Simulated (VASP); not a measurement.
# VBiO4 with r2SCAN: from relaxation to properties, part 4 of 5

Aim: relax VBiO4, then compute properties on the relaxed cell. The start is a computed cell from the Materials Project.

VASP 6.6.1, plane waves and PAW; the level of theory is named at each step.

So far, gap on the k-mesh (eV): step 2 (full relaxation (r2SCAN)) 2.53. The relaxed cell has a = 5.129, c = 11.619 Å (conventional setting).

### 5. Total and projected DOS (r2SCAN)

Level of this step: r2SCAN, spin-polarised from a ferromagnetic start; plane waves and PAW (V_sv, Bi_d, O) (VASP).

Here the states are counted by energy and projected on the atoms. The mesh is finer than in the run before.

File INCAR:

```
SYSTEM = VBiO4
PREC = Accurate
ENCUT = 520
EDIFF = 1E-06
NELM = 100
ISMEAR = -5
SIGMA = 0.05
LREAL = .FALSE.
ALGO = Normal
METAGGA = R2SCAN
LASPH = .TRUE.
NBANDS = 89
ISPIN = 2
MAGMOM = 2 2 0 0 0 0 0 0 0 0 0 0
LMAXMIX = 4
LORBIT = 11
LWAVE = .FALSE.
LCHARG = .FALSE.
KPAR = 8
NEDOS = 2001
```

File POSCAR:

```
VBiO4
1.0
   -5.1288868774      0.0000011281      0.0000000000
    0.0000011281      5.1288868774      0.0000000000
    2.5644428747     -2.5644440027     -5.8096790439
V Bi O
2 2 8
Direct
    0.5000000000      0.5000000000      0.0000000000
    0.2500000000      0.7500000000      0.5000000000
    0.0000000000      0.0000000000      0.0000000000
    0.7500000000      0.2500000000      0.5000000000
    0.4392454575      0.3300775793      0.1580624155
    0.0800775793      0.9688169581      0.6580624155
    0.5779848363      0.6892454575      0.6580624155
    0.7188169581      0.8279848363      0.1580624155
    0.0311830419      0.4220151637      0.3419375845
    0.1720151637      0.5607545425      0.8419375845
    0.3107545425      0.9199224207      0.3419375845
    0.6699224207      0.2811830419      0.8419375845
```

File KPOINTS:

```
Automatic mesh
0
Gamma
6 6 6
0 0 0
```

Potentials, in the order of the species: V_sv, Bi_d and O (PBE family, release 64).

Run with:

```sh
> mpirun -np 8 vasp_std
```

The program printed:

```text
[... set-up lines as in an earlier step ...]
 entering main loop
       N       E                     dE             d eps       ncg     rms          rms(c)
DAV:   1     0.135539789964E+04    0.13554E+04   -0.51149E+04 12832   0.141E+03
DAV:   2    -0.457136056330E+02   -0.14011E+04   -0.12690E+04 13312   0.449E+02
DAV:   3    -0.263265003183E+03   -0.21755E+03   -0.20731E+03 13719   0.181E+02
DAV:   4    -0.274058266879E+03   -0.10793E+02   -0.10709E+02 14736   0.429E+01
DAV:   5    -0.274357110605E+03   -0.29884E+00   -0.29874E+00 16752   0.745E+00    0.759E+01
DAV:   6    -0.225924467162E+03    0.48433E+02   -0.51045E+01 14473   0.765E+01    0.328E+01
DAV:   7    -0.224425457636E+03    0.14990E+01   -0.53179E+01 13440   0.614E+01    0.334E+01
DAV:   8    -0.219154026674E+03    0.52714E+01   -0.38178E+00 13641   0.135E+01    0.128E+01
DAV:   9    -0.218510705112E+03    0.64332E+00   -0.10756E+00 15389   0.644E+00    0.502E+00
DAV:  10    -0.218528137380E+03   -0.17432E-01   -0.20195E-01 15162   0.278E+00    0.186E+00
DAV:  11    -0.218528364079E+03   -0.22670E-03   -0.79780E-02 13678   0.155E+00    0.731E-01
DAV:  12    -0.218522623766E+03    0.57403E-02   -0.10846E-02 15896   0.789E-01    0.325E-01
DAV:  13    -0.218523199406E+03   -0.57564E-03   -0.15054E-03 14347   0.165E-01    0.111E-01
DAV:  14    -0.218523357941E+03   -0.15854E-03   -0.34317E-04 16048   0.142E-01    0.171E-01
DAV:  15    -0.218523247941E+03    0.11000E-03   -0.13074E-04 13863   0.973E-02    0.273E-02
DAV:  16    -0.218523246352E+03    0.15886E-05   -0.22354E-05 15160   0.227E-02    0.668E-03
DAV:  17    -0.218523246505E+03   -0.15245E-06   -0.24125E-06 11216   0.926E-03
   1 F= -.21852325E+03 E0= -.21852325E+03  d E =0.000000E+00  mag=    -0.0000
```

It took 4.4 min on 8 MPI ranks of Intel Xeon 6975P-C (Granite Rapids), shared host; peak memory 6.6 GiB; 35 min of CPU time.

From OUTCAR (step 5):

```text
   k-points           NKPTS =     36   k-points in BZ     NKDIM =     36   number of bands    NBANDS=     89

   NELECT =     104.0000    total number of electrons

 E-fermi :   4.5119

 spin component 1
 k-point     1 :       0.0000    0.0000    0.0000
  band No.  band energies     occupation
    ...
     48       2.8159      1.00000
     49       3.4990      1.00000
     50       3.7238      1.00000
     51       3.7238      1.00000
     52       3.9580      1.00000
     53       7.1684      0.00000
     54       7.6247      0.00000
     55       7.8668      0.00000
     56       8.1262      0.00000
     57       8.8739      0.00000
    ...

 k-point     2 :       0.1667    0.0000    0.0000
  band No.  band energies     occupation
    ...
     48       3.0993      1.00000
     49       3.6356      1.00000
     50       3.6981      1.00000
     51       3.7668      1.00000
     52       3.8160      1.00000
     53       7.1984      0.00000
     54       7.5770      0.00000
     55       7.7696      0.00000
     56       7.9090      0.00000
     57       8.6267      0.00000
    ...

  Total        0.0425615      0.0425615     -0.0149995      0.0000081      0.0000000      0.0000000
  in kB        0.4462001      0.4462001     -0.1572491      0.0000849      0.0000000      0.0000000
  external PRESSURE =       0.2450504 kB  Pullay stress =       0.0000000 kB

 POSITION                                       TOTAL-FORCE (eV/Angst)
 -----------------------------------------------------------------------------------
     -2.56444      2.56444      0.00000         0.000000     -0.000000     -0.000000
      0.00000      2.56444     -2.90484         0.000000     -0.000000     -0.000000
      0.00000      0.00000      0.00000         0.000000     -0.000000     -0.000000
     -2.56444      0.00000     -2.90484         0.000000     -0.000000     -0.000000
     -1.84750      1.28759     -0.91829        -0.000436     -0.007036      0.000836
      1.27686      3.28139     -3.82313         0.007036     -0.000436      0.000836
     -1.27685      1.84750     -3.82313        -0.007036      0.000436      0.000836
     -3.28139      3.84130     -0.91829         0.000436      0.007036      0.000836
      0.71695      1.28759     -1.98655        -0.000436     -0.007036     -0.000836
      1.27686      0.71695     -4.89139         0.007036     -0.000436     -0.000836
     -0.71694      3.84130     -1.98655         0.000436      0.007036     -0.000836
     -1.27686     -0.71695     -4.89139        -0.007036      0.000436     -0.000836
 -----------------------------------------------------------------------------------
    total drift:                               -0.000000      0.000000      0.000000

  FREE ENERGIE OF THE ION-ELECTRON SYSTEM (eV)
  ---------------------------------------------------
  free  energy   TOTEN  =      -218.5232465048 eV

  energy  without entropy=     -218.5232465048  energy(sigma->0) =     -218.52324650

 magnetization (x)
# of ion       s       p       d       tot
------------------------------------------
    1        0.000  -0.000   0.000   0.000
    2        0.000  -0.000   0.000   0.000
    3        0.000   0.000   0.000   0.000
    4        0.000   0.000   0.000   0.000
    5        0.000  -0.000   0.000   0.000
    6        0.000  -0.000   0.000   0.000
    7        0.000  -0.000   0.000   0.000
    8        0.000  -0.000   0.000   0.000
    9        0.000  -0.000   0.000   0.000
   10        0.000  -0.000   0.000   0.000
   11        0.000  -0.000   0.000   0.000
   12        0.000  -0.000   0.000   0.000
--------------------------------------------------
tot          0.000   0.000   0.000   0.000

[... 7 parts as in an earlier step ...]

[... 11 further parts left out ...]
```

This step gave:

* irreducible k-points: 36
* free energy (TOTEN): -218.5232 eV
* Fermi energy: 4.512 eV
* pressure: 0.02451 GPa
* valence top at k: -0.3333, 0.3333, 0
* conduction bottom at k: 0.5, 0.1667, 0.1667
* least direct gap at k: 0.5, 0.1667, 0.1667
* gap on the k-mesh: 2.422 eV
* least direct gap on the k-mesh: 2.514 eV

The density of states has structure finer than the step of the table below, so its rows give means over 1 eV, whole bins alone (the curve runs from -12.0 to 4.02 eV). Peaks (eV: height): total -3.5: 18.7, -3.3: 16.5, -1.0: 14.3, 3.3: 15.1; O p -3.5: 9.78, -3.3: 8.97, -1.6: 8.26, -1.0: 9.84; V d -3.5: 4.24, 2.7: 5.24, 3.3: 9.99, 3.9: 4.39; Bi p -5.2: 0.921, -4.8: 0.891, -4.5: 0.697, 3.9: 0.813; Bi s -9.6: 4.64, -9.3: 5.44, -0.2: 0.809.

States under -12.0 eV and over 4.0 eV are left out; both spin channels agree and are summed. Density of states against energy, zero at the valence-band top; means over each step; 7 of 8 lines; values in states/eV/cell:

| energy (eV) | total | O p | V d | Bi p | Bi s | V p | V s |
| --- | --- | --- | --- | --- | --- | --- | --- |
| -11 | 0 | 0 | 0 | 0 | 0 | 0 | 0 |
| -10 | 1.73 | 0.188 | 0.0306 | 2.5e-4 | 1.08 | 0.00978 | 0.00312 |
| -9 | 2.27 | 0.265 | 0.0752 | 3.4e-4 | 1.33 | 0.0185 | 0.0244 |
| -8 | 0 | 0 | 0 | 0 | 0 | 0 | 0 |
| -7 | 0 | 0 | 0 | 0 | 0 | 0 | 0 |
| -6 | 0.00917 | 0.00413 | 0.00208 | 7.5e-4 | 5.7e-6 | 1.3e-4 | 3.4e-5 |
| -5 | 7.27 | 3.31 | 1.18 | 0.565 | 0.0130 | 0.0749 | 0.0851 |
| -4 | 8.57 | 4.28 | 1.64 | 0.300 | 0.0403 | 0.102 | 0.0977 |
| -3 | 12.9 | 7.20 | 1.93 | 0.173 | 0.0828 | 0.273 | 0.287 |
| -2 | 7.90 | 4.84 | 0.470 | 0.112 | 0.169 | 0.151 | 0.0543 |
| -1 | 9.70 | 6.50 | 0.351 | 0.0742 | 0.284 | 0.108 | 0.0406 |
| 0 | 1.61 | 0.986 | 0.0537 | 0.00826 | 0.218 | 0.0252 | 0.00193 |
| 1 | 0 | 0 | 0 | 0 | 0 | 0 | 0 |
| 2 | 0.150 | 0.0117 | 0.103 | 0.0132 | 3.6e-4 | 1.2e-4 | 4.1e-4 |
| 3 | 7.66 | 1.10 | 5.09 | 0.417 | 0.0317 | 0.0197 | 0.0111 |

The gap on this mesh is 2.42 eV. In the top eV of the valence band the largest shares in the PAW spheres are O p 66 % and Bi s 7 %; in the lowest eV of the conduction band, V d 67 %, O p 14 % and Bi p 6 %. The rest lies in smaller channels or between the spheres.

(Part 4 of 5 ends here.)

[Lines on the potential files, build, host, timing and source positions are cut from VASP's logs without a mark.]

[Logs are printed without paths, hosts, clocks, repeated set-up lines and the standing remarks that a program may print on its own settings, such as how far it seeks lower states.]

[Hosts, paths, dates, database ids (printed as entryN), source tags and the programs' standing remarks are cut or masked in the printed files.]

[A measured line is paired with the nearest computed mode of its activity, which favours agreement.]

[In band tables of VASP the shares of atoms and orbitals are scaled to a sum of 1 inside the atoms' spheres.]
